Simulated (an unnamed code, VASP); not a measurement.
# PtSe2: VASP beside the unnamed code, part 2 of 2

Aim: how closely do two programs agree when they are given the same cell, functional and k mesh? The cell is taken from a series of runs on this material, whose earlier steps may have relaxed, scaled, displaced or heated it; both programs get it as it stands.

VASP 6.6.1 and the unnamed code.

So far: Set-up; VASP: zone-centre phonons, PBEsol.

## (3) the unnamed code: zone-centre phonons, PBEsol

Level of this step: the unnamed code beside VASP: Kohn-Sham DFT, plane waves, PBEsol (unnamed code).

The unnamed code runs on its PAW soft_1 files.

The same cell, functional and mesh now go to the unnamed code, which takes its cutoff from its data sets.

input.yaml

```yaml
crystal:
  lattice:
    - [3.7002575371, 0.0, 0.0]
    - [-1.8501287686, 3.2045170277, 0.0]
    - [0.0, 0.0, 29.9272]
  atoms:
    - { symbol: Pt, position: [0.0, 0.0, 0.3341441899] }
    - { symbol: Se, position: [0.3333333333, 0.6666666667, 0.3774293408] }
    - { symbol: Se, position: [0.6666666667, 0.3333333333, 0.290859039] }
  periodic: [true, true, false]
kpoints:
  mp_grid: { grid: [12, 12, 1] }
hamiltonian:
  xc: pbesol
  pseudopotentials: { kind: paw, paw: { folder: soft_1 }, xc_functional: pbe }
scf:
  occupations: { method: fixed }
output:
  eigenvalues: true
phonons:
  method: dfpt
  qmesh: [6, 6, 1]
  temperatures: { t_max: 1000, t_step: 50 }
  qpath:
    path:
      - [0.0, 0.0, 0.0]
      - [0.5, 0.0, 0.0]
      - [0.33333333, 0.33333333, 0.0]
      - [0.0, 0.0, 0.0]
    npoints: 10
  isolated: true
  non_analytic_term:
    high_frequency_dielectric_tensor: [[4.2749, 0.0, 0.0], [0.0, 4.2749, 0.0], [0.0, 0.0, 1.1627]]
    born_effective_charges:
      - { species: Pt, tensor: [[2.1385, 0.0, 0.0], [0.0, 2.1385, 0.0], [0.0, 0.0, -0.0206]] }
      - { species: Se, tensor: [[-1.0693, 0.0, 0.0], [0.0, -1.0693, 0.0], [0.0, 0.0, 0.0103]] }
      - { species: Se, tensor: [[-1.0693, 0.0, 0.0], [0.0, -1.0693, 0.0], [0.0, 0.0, 0.0103]] }
    source: "zone-centre run at this cell"
```

The run is started by

```console
dft run input.yaml --threads 4 --pin off --max-ram 16384MiB --backend cpu --events-out ev --progress --plain --runs-dir out
```

Numbers of over 12 decimals in the logs are rounded to 6 here.

Output:

```text
Warning: phonons: the dynamical matrix that this run interpolates holds no multipole term above the dipole-dipole one, and a site of this crystal is no centre of inversion, so its interpolated transverse optical and acoustic branches and sound speeds can stay off near Gamma, and the density of states and the thermodynamics with them. What a run solves at a wave vector of phonons.qpoints, Gamma apart, where the deck admits one, is free of this, and under fd what a larger phonons.supercell samples
Warning: crystal.symmetry: narrowed to the stabiliser of the run's FFT grids — unitary ops 12 → 6. A phonons.method: dfpt run fills in the rows of the dynamical matrix that it does not solve by its symmetry operations, which is exact only for operations that map its FFT grids onto themselves: filled in by any other, the frequencies could depend on the order in which like atoms are typed, or, by more than the grids' own error, on where the crystal sits among the grids' points. Excluded: 6 operations. The run can therefore solve more perturbations, solve them on more k-points, or both, and cost more. [rest of the remark cut]
Engine: dft, aarch64-unknown-linux-gnu
Pseudopotentials: kind: paw
Pseudopotential: Pt, paw, valence charge 18, recommended cutoff 420 eV (normal), soft_1/Pt.paw
Pseudopotential: Se, paw, valence charge 16, recommended cutoff 420 eV (normal), soft_1/Se.paw
Functional definition: PBEsol
  exchange = pbesol_x
  correlation = pbesol_c
Crystal: 3 atoms, lattice volume = 354.863 Å³
Basis set: ecut = 420 eV, 6965 PW (Γ), exchange–correlation on 50×50×432 points (8 copies of the dense FFT grid, shifted against one another)
Bands: 30, of which v1, the nominal top of the filled ones, is band 25 counted from 1 (24 counted from 0)
Symmetry: 12 space group operations
k-points: 19 of 144 (irreducible under 6 space group operations, time reversal used)
Non-local potential: Pt, projectors of the file, l = 0: 3, l = 1: 2, l = 2: 2, l = 3: 1
Non-local potential: Se, projectors of the file, l = 0: 2, l = 1: 2, l = 2: 3, l = 3: 1
PAW form: soft (Blöchl's): semilocal exchange-correlation on the pseudo side does not see the compensation charge
PAW frozen core: Pt, regenerated for the run's functional, and the local potential with it (the file was generated under x = pbe(κ = 0.804, μ = 0.219515), c = pbe(β = 0.066725))
PAW frozen core: Se, regenerated for the run's functional, and the local potential with it (the file was generated under x = pbe(κ = 0.804, μ = 0.219515), c = pbe(β = 0.066725))
PAW one-centre angular grid: Pt, 590 points (default); XC on 64 Gauss nodes
PAW one-centre angular grid: Se, 590 points (default); XC on 64 Gauss nodes
Initial density: superposition of atomic densities (neutral atoms: chi_scale 0, normalization atom)
Initial wavefunctions: pseudopotential atomic-orbital guess
Functional: x = pbesol(κ = 0.804, μ = 0.123457), c = pbesol(β = 0.046)
SCF iter   1: F=—  HF=-23235.817376 eV  |F-HF|=—  |Δ(HF+E_count)|=         —  Δρ=3.41e-2  dr2=4.45e0  ethr=3.10e-3  ⟨swp⟩=6.5  Hψ=2379  notcnv=0  defer=55
preconditioner: auto → Resta (q_TF=auto, 1.968 Å⁻¹)  ε∞=1.9  [insulator: Δε(μ)=1.638 eV  Ē_g=9.499 eV  n_scr=24 (ndim 8)  ℏωp=9.2 eV  f_vac=0.788  ε∞_Penn≈1.9  vacuum switching on, ρ_ref=6.5e-3 e/Å³]
SCF iter   2: F=—  HF=-23235.546933 eV  |F-HF|=—  |Δ(HF+E_count)|=   2.70e-1  Δρ=2.09e-2  dr2=3.14e0  ethr=3.10e-3  ⟨swp⟩=4.4  Hψ=1565  notcnv=0  defer=57
SCF iter   3: F=—  HF=-23234.948407 eV  |F-HF|=—  |Δ(HF+E_count)|=   5.99e-1  Δρ=8.09e-3  dr2=9.35e-2  ethr=3.10e-3  ⟨swp⟩=3.0  Hψ=1152  notcnv=0  defer=57
SCF iter   4: F=—  HF=-23234.923030 eV  |F-HF|=—  |Δ(HF+E_count)|=   2.54e-2  Δρ=6.79e-4  dr2=6.98e-4  ethr=1.87e-4  ⟨swp⟩=3.1  Hψ=1131  notcnv=0  defer=57
SCF iter   5: F=—  HF=-23234.922962 eV  |F-HF|=—  |Δ(HF+E_count)|=   6.79e-5  Δρ=2.14e-4  dr2=1.33e-4  ethr=1.40e-6  ⟨swp⟩=3.9  Hψ=1397  notcnv=0  defer=57
SCF iter   6: F=—  HF=-23234.923016 eV  |F-HF|=—  |Δ(HF+E_count)|=   5.38e-5  Δρ=7.40e-5  dr2=1.95e-5  ethr=2.67e-7  ⟨swp⟩=3.2  Hψ=1060  notcnv=0  defer=57
SCF iter   7: F=—  HF=-23234.923025 eV  |F-HF|=—  |Δ(HF+E_count)|=   9.67e-6  Δρ=1.50e-5  dr2=9.37e-7  ethr=3.89e-8  ⟨swp⟩=4.0  Hψ=1343  notcnv=0  defer=57
SCF iter   8: F=—  HF=-23234.923124 eV  |F-HF|=—  |Δ(HF+E_count)|=   9.88e-5  Δρ=4.95e-6  dr2=6.55e-8  ethr=1.87e-9  ⟨swp⟩=3.2  Hψ=1269  notcnv=0  defer=57
SCF iter   9: F=—  HF=-23234.923124 eV  |F-HF|=—  |Δ(HF+E_count)|=   1.12e-7  Δρ=2.18e-6  dr2=2.06e-8  ethr=1.31e-10  ⟨swp⟩=3.7  Hψ=1325  notcnv=0  defer=57
SCF iter  10: F=—  HF=-23234.923124 eV  |F-HF|=—  |Δ(HF+E_count)|=   2.18e-9  Δρ=1.36e-7  dr2=1.15e-10  ethr=4.12e-11  ⟨swp⟩=2.6  Hψ=1068  notcnv=0  defer=57
SCF iter  11: F=—  HF=-23234.923124 eV  |F-HF|=—  |Δ(HF+E_count)|=  1.71e-10  Δρ=5.97e-8  dr2=1.84e-11  ethr=1.00e-12  ⟨swp⟩=28.2  Hψ=5573  notcnv=0
SCF iter  12: F=-23234.923124 eV  HF=-23234.923124 eV  |F-HF|=6.55e-11  |Δ(HF+E_count)|=  3.64e-12  Δρ=7.35e-9  dr2=1.85e-13  ethr=1.00e-12  ⟨swp⟩=7.2  Hψ=2679  notcnv=0
SCF 1 converged in 12 iterations: F = -23234.923124 eV  dr2 = 1.85e-13
  greatest PAW one-centre occupation: 1.000 electrons in one spin orbital (limit 2), on the Pt atom at site 0 (counted from 0), in its partial waves of l = 0
NSCF: frozen V_eff on 19 k-points
NSCF: frozen V_eff on 43 k-points
DFPT response loops at q = (0, 0, 0) (fractional): preconditioner auto → none (the input reference at scf.mixing.eps_inf says where Resta's filter doesn't serve); β = 0.50; Broyden in place of MSR1
NSCF: frozen V_eff on 156 k-points
DFPT response loops at q = (0, 0.166667, 0) (fractional): mixed as the last ones told, above
NSCF: frozen V_eff on 156 k-points
DFPT response loops at q = (0, 0.333333, 0) (fractional): mixed as the last ones told, above
NSCF: frozen V_eff on 86 k-points
DFPT response loops at q = (0, -0.5, 0) (fractional): mixed as the last ones told, above
NSCF: frozen V_eff on 288 k-points
DFPT response loops at q = (0.166667, 0.166667, 0) (fractional): mixed as the last ones told, above
NSCF: frozen V_eff on 288 k-points
DFPT response loops at q = (0.166667, 0.333333, 0) (fractional): mixed as the last ones told, above
NSCF: frozen V_eff on 156 k-points
DFPT response loops at q = (0.333333, 0.333333, 0) (fractional): mixed as the last ones told, above
SCF converged after 12 iterations
Free energy (F): -23234.923124 eV
Harris-Foulkes:  -23234.923124 eV  (|F-HF|=6.55e-11)
Internal energy: -23234.923124 eV  (E = F + TS)
E sigma→0 (E₀):  -23234.923124 eV
Fermi energy:    -5.730634 eV
--- Per-component energies (eV) ---
  E_band       = -1852.847772
  E_kinetic    = 817.372459
  E_local      = -124802.639680  (includes V_loc(G=0)·N_el)
  E_nonlocal   = -497.847397
  E_hartree    = 61890.627869
  E_xc         = -399.672578
  E_vxc        = -450.894432  (∫ρ·V_xc dr)
  E_paw        = -13519.152893  (= ΣΔE_a)
  E_vpaw       = -700.094833  (= ΣTr[D̂ρ^β])
  E_aug_tail   = 0.000399  (compensation charges beyond the density's cutoff)
  E_ewald      = 53274.084763
  E_core_change = 2.303935  (= ΣΔE_core)
  E_smearing   = -0.000000  (= −TS)
  E_closure    = -0.000000  (closes the sum)
  Σ components = -23234.923124   (vs F -23234.923124, Δ=0.00e0)
--- Band table (eV; the first three rows and the last of 19) ---
  k-point 0: bands = [... 21 lower, -6.9642, -6.3560, -5.7343, -5.7343, -2.6484, -2.6484, -1.0970 (-1.0970°), -0.4974, ... 1 higher]
  k-point 1: bands = [... 21 lower, -7.2285, -6.2168, -5.7766, -5.7306, -3.1812, -2.7713, -0.8288 (-0.8290°), -0.2980, ... 1 higher]
  k-point 2: bands = [... 21 lower, -7.7126, -5.9528, -5.8912, -5.8065, -4.0502, -2.9905, -0.2718 (-0.2725°), 0.0169, ... 1 higher]
  k-point 18: bands = [... 21 lower, -8.3357, -8.0480, -6.7135, -6.7135, -3.8934, -3.8934, 0.4742, 2.5016, ... 1 higher]
  ° read free of the cell's end (the report's vacuum.weakly_bound_levels)
--- Phonons (Γ-DFPT): 6 representative perturbations + reference (Σ response iterations 26) ---
  ASR residual: 3.640e-5 → 0.000e0 eV/Å²; symmetrization residual: 1.569e-5 eV/Å²
  The last average, over the group as it would stand without the narrowing to the FFT grids, took up to 6.105e-6 eV/Å² of the zone centre's force constants
  ASR residual per site (eV/Å²): 1.36e-5 3.64e-5 2.56e-5
  Γ frequencies (cm⁻¹): 0.00 0.00 0.00 178.41 178.41 204.67 225.12 225.12 230.36
--- Phonons (arbitrary-q DFPT): 7 irreducible q on the 6×6×1 mesh ---
  q = [0.0000, 0.0000, 0.0000] (star 1, of the zone-centre solve; hermiticity 1.84e-6, symmetrization 1.50e-10, taken by the last average 3.58e-7): -0.00 0.00 0.00 178.41 178.41 204.67 225.12 225.12 230.36
  q = [0.0000, 0.1667, 0.0000] (star 6, 9 solved perturbations on 78 of 144 k-point pairs; hermiticity 1.83e-6, symmetrization 3.40e-10, taken by the last average 4.58e-7): 18.39 40.90 65.95 181.92 189.86 205.55 219.94 220.73 227.83
  q = [0.0000, 0.3333, 0.0000] (star 6, 9 solved perturbations on 78 of 144 k-point pairs; hermiticity 2.39e-6, symmetrization 2.95e-10, taken by the last average 3.17e-7): 55.51 80.04 124.04 178.90 190.48 208.20 217.05 218.02 221.61
  q = [0.0000, -0.5000, 0.0000] (star 3, 9 solved perturbations on 43 of 144 k-point pairs; hermiticity 1.94e-6, symmetrization 2.95e-10, taken by the last average 5.24e-7): 77.81 99.30 161.51 168.85 169.84 207.04 210.09 220.08 226.95
  q = [0.1667, 0.1667, 0.0000] (star 6, 6 solved perturbations in 666 linear systems a pass and spin channel, the states on 144 of 144 k-point pairs; hermiticity 1.96e-6, symmetrization 1.57e-10, taken by the last average 8.48e-7): 41.88 76.13 106.78 188.36 191.43 205.57 212.99 219.67 221.95
  q = [0.1667, 0.3333, 0.0000] (star 12, 9 solved perturbations on 144 of 144 k-point pairs: no pair is spared here; hermiticity 8.60e-7, symmetrization 0.00e0, taken by the last average 5.85e-7): 70.11 110.05 145.19 176.62 181.24 205.43 212.16 217.23 221.65
  q = [0.3333, 0.3333, 0.0000] (star 2, 6 solved perturbations in 327 linear systems a pass and spin channel, the states on 78 of 144 k-point pairs; hermiticity 8.20e-7, symmetrization 4.49e-7, taken by the last average 3.41e-7): 76.82 139.92 139.92 178.21 178.21 210.55 210.55 212.83 214.69
  sum rule: each row above includes the acoustic sum rule's correction from the zone centre's row sums; it moved no ω² by more than (0.35 cm⁻¹)²
  mesh force constants: q→R imaginary residual 1.87e-18; ASR residual 3.640e-5 → 0.000e0 eV/Å²; symmetrization residual 1.066e-14 eV/Å²
  interpolated dispersion: 31 rows × 9 modes
  density of states and harmonic sums: on the 24×24×1 q-mesh, interpolated from the force constants of a 6×6×1 supercell (with the dipole–dipole term of supplied tensors)
  largest difference from the sums on the solved wave vectors: F 2.61e-2 eV, S 3.20e-5 and C_V 5.83e-6 eV/K
  zero-point energy: 0.092073 eV/cell   skipped modes (ω ≤ 0): 4, of them read as no rigid motion or as one in doubt: 1 (1.042e-2 modes/cell left out, lowest -1.19 cm⁻¹)   left out of the sums: 1.74e-3 of the cell's modes: C_V's classical limit lies that fraction below 3 k_B per atom; for a crystal, a wire or a layer, F and S can be off by more, and a phonons.interpolated_qmesh denser along its periods is the remedy for the sampling
```

The job ended after 25 min (4 threads of Arm Neoverse V1, shared host; peak memory 3.3 GiB).

The column dr2 measures how far the density is from self-consistency, as an energy; F and HF (Harris–Foulkes) agree once it is small.

## (4) Differences

Known differences besides the potentials themselves: fixed occupations in the unnamed code, narrow Gaussian smearing in VASP; the unnamed code cuts the interaction across the vacuum, VASP repeats the sheet without a dipole correction; VASP's run holds the zone centre alone; the data sets hold 50 valence electrons in the unnamed code (on its PAW soft_1 files) and 22 in VASP; the cutoff is 420 eV in the unnamed code and 500 eV in VASP; the unnamed code makes its cores anew for this functional, VASP keeps those of its PBE data sets. Total energies have different zeros and are not compared.

Both answers:

| quantity | unnamed code | VASP | difference |
| --- | --- | --- | --- |
| optical mode 1 to 2 (cm⁻¹) | 178.4 | 178.8 | -0.22 % |
| optical mode 3 (cm⁻¹) | 204.7 | 205.3 | -0.30 % |
| optical mode 4 to 5 (cm⁻¹) | 225.1 | 226.1 | -0.42 % |
| optical mode 6 (cm⁻¹) | 230.4 | 231.1 | -0.34 % |

Modes are paired by rising frequency, not by their patterns, so a pair may set unlike modes beside each other; they are those without the splitting of longitudinal modes. Where the cell holds vacuum, a pressure given here is an average over it and none of the material.

## (5) What came out

```
r.m.s. difference of the optical zone-centre modes, each program's sorted by frequency (zone-centre phonons, PBEsol) : 0.72 cm⁻¹
```

What this shows: The r.m.s. difference of the optical zone-centre modes, each program's sorted by frequency is 0.72 cm⁻¹ (zone-centre phonons, PBEsol). The data sets hold unlike numbers of valence electrons (50 in the unnamed code and 22 in VASP), so part of the differences may come from the potentials. Such differences can come from data sets, numerical settings and the points named under the comparisons, not from the functional's error against experiment.

[Lines on the potential files, build, host, timing and source positions are cut from VASP's logs without a mark.]

[Logs are printed without paths, hosts, clocks, repeated set-up lines and the standing remarks that a program may print on its own settings, such as how far it seeks lower states.]

[Hosts, paths, dates, database ids (printed as entryN), source tags and the programs' standing remarks are cut or masked in the printed files.]

[VASP runs that did not converge can be left out without a line of their own.]
